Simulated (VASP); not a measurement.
# HPb8O in VASP: single point with RPBE

Aim: the single point of HPb8O with RPBE.

Everything below comes from runs of VASP 6.6.1. Logs are shortened: lines on timing, memory, paths and dates and some standing lists are left out, and cuts for length are marked.

### Step 1. The cell of the first run

The cell holds a slab with vacuum, 20 atoms: a = 7.000 Å, b = 7.000 Å, c = 27.233 Å, α = 90.00°, β = 90.00°, γ = 90.00°.

### Step 2. Single point, RPBE

INCAR reads:

```
  PREC = Accurate
  ENCUT = 520
  EDIFF = 1E-6
  ISMEAR = -1
  SIGMA = 0.1
  LREAL = Auto
  LASPH = True
  NELM = 60
  ALGO = Normal
  ISIF = 2
  LWAVE = False
  LCHARG = False
  LDIPOL = True
  IDIPOL = 3
  DIPOL = 0.5 0.5 0.517
  GGA = RP
  NBANDS = 135
  KPAR = 4
```

KPOINTS reads:

```
regular mesh
0
Gamma
  5 5 1
```

POSCAR reads:

```
HPb8O
1.0
    7.0003571338      0.0000000000      0.0000000000
    0.0000000000      7.0003571338      0.0000000000
    0.0000000000      0.0000000000     27.2330129011
Pb O H
16 2 2
Direct
    0.2500000000      0.2500000000      0.3304812447
    0.0000000000      0.0000000000      0.4213635869
    0.2500000000      0.2500000000      0.5243118115
    0.0000000000      0.0000000000      0.6217058672
    0.2500000000      0.7500000000      0.3304812447
    0.0000000000      0.5000000000      0.4213635869
    0.2500000000      0.7500000000      0.5291419354
    0.0000000000      0.5000000000      0.6217058672
    0.7500000000      0.2500000000      0.3304812447
    0.5000000000      0.0000000000      0.4213635869
    0.7500000000      0.2500000000      0.5291419354
    0.5000000000      0.0000000000      0.6217058672
    0.7500000000      0.7500000000      0.3304812447
    0.5000000000      0.5000000000      0.4213635869
    0.7500000000      0.7500000000      0.5243118115
    0.5000000000      0.5000000000      0.6217058672
    0.2500000000      0.2500000000      0.6669789939
    0.7500000000      0.7500000000      0.6669789939
    0.2500000000      0.2500000000      0.7028338829
    0.7500000000      0.7500000000      0.7028338829
```

Potentials or basis: VASP PAW PBE potentials, release 64 (Pb_d, O, H).

Started as:

```
cat potpaw_PBE.64/Pb_d/POTCAR potpaw_PBE.64/O/POTCAR potpaw_PBE.64/H/POTCAR > POTCAR
mpirun -np 4 vasp_std > vasp.out
```

OUTCAR:

```text
PREC = Accurate
   ENCUT = 520
   EDIFF = 1E-6
   ISMEAR = -1
   LREAL = Auto
   LASPH = True
   NELM = 60
   ISIF = 2
   GGA = RP

 ion  position               nearest neighbor table
   1  0.250  0.250  0.330-   2 3.50   6 3.50  10 3.50  14 3.50   5 3.50   9 3.50   5 3.50   9 3.50

   2  0.000  0.000  0.421-   1 3.50   5 3.50   9 3.50  13 3.50  10 3.50   6 3.50   6 3.50  10 3.50
                             3 3.74  15 3.74   7 3.84  11 3.84
   3  0.250  0.250  0.524-   7 3.50  11 3.50   7 3.50  11 3.50  12 3.63  16 3.63   8 3.63   4 3.63
                            14 3.74  10 3.74   2 3.74   6 3.74
   4  0.000  0.000  0.622-  17 2.77  18 2.77   8 3.50  12 3.50   8 3.50  12 3.50  11 3.53   7 3.53
                             3 3.63  15 3.63
   5  0.250  0.750  0.330-   2 3.50   6 3.50  10 3.50  14 3.50  13 3.50   1 3.50   1 3.50  13 3.50
[... 17 lines left out ...]
  14  0.500  0.500  0.421-   1 3.50   5 3.50   9 3.50  13 3.50  10 3.50   6 3.50  10 3.50   6 3.50
                             3 3.74  15 3.74   7 3.84  11 3.84
  15  0.750  0.750  0.524-   7 3.50  11 3.50  11 3.50   7 3.50  12 3.63  16 3.63   8 3.63   4 3.63
                            14 3.74  10 3.74   2 3.74   6 3.74
  16  0.500  0.500  0.622-  17 2.77  18 2.77   8 3.50  12 3.50  12 3.50   8 3.50  11 3.53   7 3.53
                             3 3.63  15 3.63
  17  0.250  0.250  0.667-  19 0.98   8 2.77  12 2.77  16 2.77   4 2.77
  18  0.750  0.750  0.667-  20 0.98   8 2.77  12 2.77  16 2.77   4 2.77
  19  0.250  0.250  0.703-  17 0.98
  20  0.750  0.750  0.703-  18 0.98

  LATTYP: Found a simple tetragonal cell.
 ALAT       =     7.0003571338
 C/A-ratio  =     3.8902319383

  Lattice vectors:

 A1 = (   7.0003571338,   0.0000000000,   0.0000000000)
 A2 = (   0.0000000000,   7.0003571338,   0.0000000000)
 A3 = (   0.0000000000,   0.0000000000,  27.2330129011)

Analysis of symmetry for initial positions (statically):
=====================================================================
 Subroutine PRICEL returns following result:

  LATTYP: Found a simple tetragonal cell.
 ALAT       =     4.9500000000
 C/A-ratio  =     5.5016187679

  Lattice vectors:

 A1 = (   3.5001785669,  -3.5001785669,   0.0000000000)
 A2 = (   3.5001785669,   3.5001785669,   0.0000000000)
 A3 = (   0.0000000000,   0.0000000000,  27.2330129011)

   2 primitive cells build up your supercell.

 Routine SETGRP: Setting up the symmetry group for a
 simple tetragonal supercell.

 Subroutine GETGRP returns: Found  8 space group operations
 (whereof  4 operations were pure point group operations)
 out of a pool of 16 trial point group operations.

The static configuration has the point symmetry C_2v.
 The point group associated with its full space group is C_4v.

Analysis of symmetry for dynamics (positions and initial velocities):
=====================================================================
 Subroutine PRICEL returns following result:

  LATTYP: Found a simple tetragonal cell.
 ALAT       =     4.9500000000
 C/A-ratio  =     5.5016187679

  Lattice vectors:

 A1 = (   3.5001785669,  -3.5001785669,   0.0000000000)
 A2 = (   3.5001785669,   3.5001785669,   0.0000000000)
 A3 = (   0.0000000000,   0.0000000000,  27.2330129011)

   2 primitive cells build up your supercell.

 Routine SETGRP: Setting up the symmetry group for a
 simple tetragonal supercell.

 Subroutine GETGRP returns: Found  8 space group operations
 (whereof  4 operations were pure point group operations)
 out of a pool of 16 trial point group operations.

The dynamic configuration has the point symmetry C_2v.
 The point group associated with its full space group is C_4v.

 Subroutine INISYM returns: Found  8 space group operations
 (whereof  4 operations are pure point group operations),
 and found     2 'primitive' translations

----------------------------------------------------------------------------------------

                                     Primitive cell

  volume of cell :     667.2769

  direct lattice vectors                    reciprocal lattice vectors
     3.500178567 -3.500178567  0.000000000     0.142849855 -0.142849855  0.000000000
     3.500178567  3.500178567  0.000000000     0.142849855  0.142849855  0.000000000
     0.000000000  0.000000000 27.233012901     0.000000000  0.000000000  0.036720138
[... 32 lines left out ...]

Automatic generation of k-mesh.
 Grid dimensions read from file:
 generate k-points for:    5    5    1

 Generating k-lattice:

  Cartesian coordinates                     Fractional coordinates (reciprocal lattice)
     0.028569971  0.000000000  0.000000000     0.200000000  0.000000000  0.000000000
     0.000000000  0.028569971  0.000000000     0.000000000  0.200000000  0.000000000
     0.000000000  0.000000000  0.036720138     0.000000000  0.000000000  1.000000000

  Length of vectors
     0.028569971  0.028569971  0.036720138

  Shift w.r.t. Gamma in fractional coordinates (k-lattice)
     0.000000000  0.000000000  0.000000000

 Subroutine IBZKPT returns following result:
 ===========================================

 Found      6 irreducible k-points:

 Following reciprocal coordinates:
            Coordinates               Weight
  0.000000  0.000000  0.000000      1.000000
  0.200000  0.000000  0.000000      4.000000
  0.400000  0.000000  0.000000      4.000000
  0.200000  0.200000  0.000000      4.000000
  0.400000  0.200000  0.000000      8.000000
  0.400000  0.400000  0.000000      4.000000
   k-points           NKPTS =      6   k-points in BZ     NKDIM =      6   number of bands    NBANDS=    135
   number of dos      NEDOS =    301   number of ions     NIONS =     20
   total plane-waves  NPLWV = 612360
   dimension x,y,z NGX =    54 NGY =   54 NGZ =  210
   dimension x,y,z NGXF=   108 NGYF=  108 NGZF=  420
   ions per type =              16   2   2
   NGX,Y,Z   is equivalent  to a cutoff of  12.82, 12.82, 12.82 a.u.
   NGXF,Y,Z  is equivalent  to a cutoff of  25.65, 25.65, 25.64 a.u.
 SYSTEM =  unknown system
   PREC   = accura    normal or accurate (medium, high low for compatibility)
   ISTART =      0    job   : 0-new  1-cont  2-samecut
   ICHARG =      2    charge: 1-file 2-atom 10-const
   ISPIN  =      1    spin polarized calculation?
   LNONCOLLINEAR =      F non collinear calculations
   LSORBIT =      F    spin-orbit coupling
   LASPH  =      T    aspherical Exc in radial PAW
   ENCUT  =  520.0 eV  38.22 Ry    6.18 a.u.  13.02 13.02 50.64*2*pi/ulx,y,z
   NELM   =     60;   NELMIN=  2; NELMDL= -5     # of ELM steps
   EDIFF  = 0.1E-05   stopping-criterion for ELM
   LREAL  =      T    real-space projection
   EDIFFG = 0.1E-04   stopping-criterion for IOM
   NSW    =      0    number of steps for IOM
   IBRION =     -1    ionic relax: 0-MD 1-quasi-New 2-CG
   NFREE  =      0    steps in history (QN), initial steepest desc. (CG)
   ISIF   =      2    stress and relaxation
   ISYM   =      2    0-nonsym 1-usesym 2-fastsym
   POTIM  = 0.5000    time-step for ionic-motion
   TEBEG  =    0.0;   TEEND  =   0.0 temperature during run
   PSTRESS=    0.0 pullay stress
   NELECT =     238.0000    total number of electrons
   NUPDOWN=      -1.0000    fix difference up-down
   EMIN   =  10.00;   EMAX   =-10.00  energy-range for DOS
   EFERMI =   0.00;   METHOD = LEGACY
   ISMEAR =    -1;   SIGMA  =   0.10  broadening in eV -4-tet -1-fermi 0-gaus
   EFERMI_NEDOS =   21; number of points for ismear=-14 and -15
   IALGO  =     38    algorithm
   IMIX   =      4    mixing-type and parameters
     AMIX     =   0.40;   BMIX     =  1.00
     AMIX_MAG =   1.60;   BMIX_MAG =  1.00
  volume/ion in A,a.u.               =      66.73       450.30
  Fermi-wavevector in a.u.,A,eV,Ry     =   0.921485  1.741355 11.553188  0.849135
  Thomas-Fermi vector in A             =   2.046907
   LORBIT       =      0    0 simple, 1 ext, 2 COOP (PROOUT), +10 PAW based schemes
   GGA     = RP    functional components
   LHFCALC =     F    Hartree Fock is set to
   AEXX    =    0.0000 exact exchange contribution
   IVDW    =     0    specifies the selected vdW correction
   LEPSILON=     F    determine dielectric tensor
   LRPA    =     F    only Hartree local field effects (RPA)
 non-spin polarized calculation
  energy-cutoff  :      520.00
  volume of cell :     1334.55
 maximum number of plane-waves:     35992
 NGX is ok and might be reduce to    54
   NGX = 27   NGY = 27   NGZ =101

 dipolmoment           0.000000      0.000000      0.044117 electrons x Angstroem

 number of electron     237.9999934 magnetization

 dipolmoment           0.000000      0.000000     -0.152909 electrons x Angstroem

 Free energy of the ion-electron system (eV)
  ---------------------------------------------------
  ext. energy  EPLUGINS =         0.00000000
  ---------------------------------------------------
  free energy    TOTEN  =       -70.09516000 eV

  energy without entropy =      -69.81170411  energy(sigma->0) =      -69.95343206

 E-fermi :   0.6487     XC(G=0):  -4.5368

 val. band max:        0.5573044711   @ k =   0.4000   0.2000   0.0000
 cond. band min:       0.6698372771   @ k =   0.4000   0.2000   0.0000
 fundamental gap:      0.1125328060
 Fermi energy:         0.6487340095

 k-point     1 :       0.0000    0.0000    0.0000
  band No.  band energies     occupation
      1     -18.8495      2.00000
      2     -18.8272      2.00000
      3     -16.6793      2.00000
      4     -16.6089      2.00000
      5     -16.5965      2.00000
      6     -16.5965      2.00000
[... 793 lines left out ...]
    130       2.0285      0.00000
    131       2.0638      0.00000
 [bands above 131 left out]

------------------------ aborting loop because EDIFF is reached ----------------------------------------

 vacuum level on the upper side and lower side of the slab       (xc-potential included)        -0.386         0.180

  FORCE on cell =-STRESS in cart. coord.  units (eV):
  Direction    XX          YY          ZZ          XY          YZ          ZX
  --------------------------------------------------------------------------------------
  -------------------------------------------------------------------------------------
  Total        1.3400680      1.3400680     -0.2670124     -0.0000000      0.0000000      0.0000000
  in kB        1.6087973      1.6087973     -0.3205575     -0.0000000      0.0000000      0.0000000
  external PRESSURE =       0.9656791 kB  Pullay stress =       0.0000000 kB

 VOLUME and BASIS-vectors are now :
 -----------------------------------------------------------------------------
  energy-cutoff  :      520.00
  volume of cell :     1334.55
      direct lattice vectors                 reciprocal lattice vectors
     7.000357134  0.000000000  0.000000000     0.142849855  0.000000000  0.000000000
     0.000000000  7.000357134  0.000000000     0.000000000  0.142849855  0.000000000
     0.000000000  0.000000000 27.233012901     0.000000000  0.000000000  0.036720138

 POSITION                                       TOTAL-FORCE (eV/Angst)
 -----------------------------------------------------------------------------------
      1.75009      1.75009      9.00000        -0.000000      0.000000      0.073246
      0.00000      0.00000     11.47500         0.000000      0.000000     -0.019233
      1.75009      1.75009     14.27859        -0.000000      0.000000      0.011693
      0.00000      0.00000     16.93092         0.000000      0.000000     -0.005922
      1.75009      5.25027      9.00000         0.000000      0.000000     -0.056047
      0.00000      3.50018     11.47500         0.000000      0.000000     -0.019233
[... 12 lines left out ...]
      1.75009      1.75009     19.14028         0.000000      0.000000      0.103154
      5.25027      5.25027     19.14028         0.000000      0.000000      0.103154
 -----------------------------------------------------------------------------------
    total drift:                                0.000000      0.000000      0.021673

  FREE ENERGIE OF THE ION-ELECTRON SYSTEM (eV)
  ---------------------------------------------------
  free  energy   TOTEN  =       -70.0951600043 eV

  energy  without entropy=      -69.8117041086  energy(sigma->0) =      -69.95343206

 vacuum level on the upper side and lower side of the slab         3.688         4.251
```

Wall time 26 min (4 MPI ranks of Intel Xeon Platinum 8259CL at 2.50GHz (Skylake/Cascade Lake), shared host); peak memory 1.6 GiB.

What came out:

```yaml
Free_energy: -70.0952 eV
Largest_force: 0.103 eV/Å
Band_gap_on_the_k_mesh: zero (bands 119 and 120 overlap by 0.15 eV)
```

Forces in eV/Å, atoms in the order of the input:
```
Pb   0.000  0.000  0.073
Pb   0.000  0.000 -0.019
Pb   0.000  0.000  0.012
Pb   0.000  0.000 -0.006
Pb   0.000  0.000 -0.056
Pb   0.000  0.000 -0.019
Pb   0.000  0.000  0.012
Pb   0.000  0.000 -0.006
Pb   0.000  0.000 -0.056
Pb   0.000  0.000 -0.019
Pb   0.000  0.000  0.012
Pb   0.000  0.000 -0.006
Pb   0.000  0.000  0.073
Pb   0.000  0.000 -0.019
Pb   0.000  0.000  0.012
Pb   0.000  0.000 -0.006
O    0.000  0.000 -0.094
O    0.000  0.000 -0.094
H    0.000  0.000  0.103
H    0.000  0.000  0.103
```

Levels at points of the mesh, in eV from the Fermi level:
| k point | band 117 | band 118 | band 119 | band 120 | band 121 | band 122 |
| --- | --- | --- | --- | --- | --- | --- |
| (0.00, 0.00, 0.00) | -1.11 | -0.69 | 0.17 | 0.17 | 1.02 | 1.03 |

Caveat: the PAW data sets were made with another functional, which shifts forces and pressure a little; spin-orbit coupling is left out, which moves the levels of the heavy elements.

The gap in the log of VASP goes by the Fermi energy; the results here count the filled bands.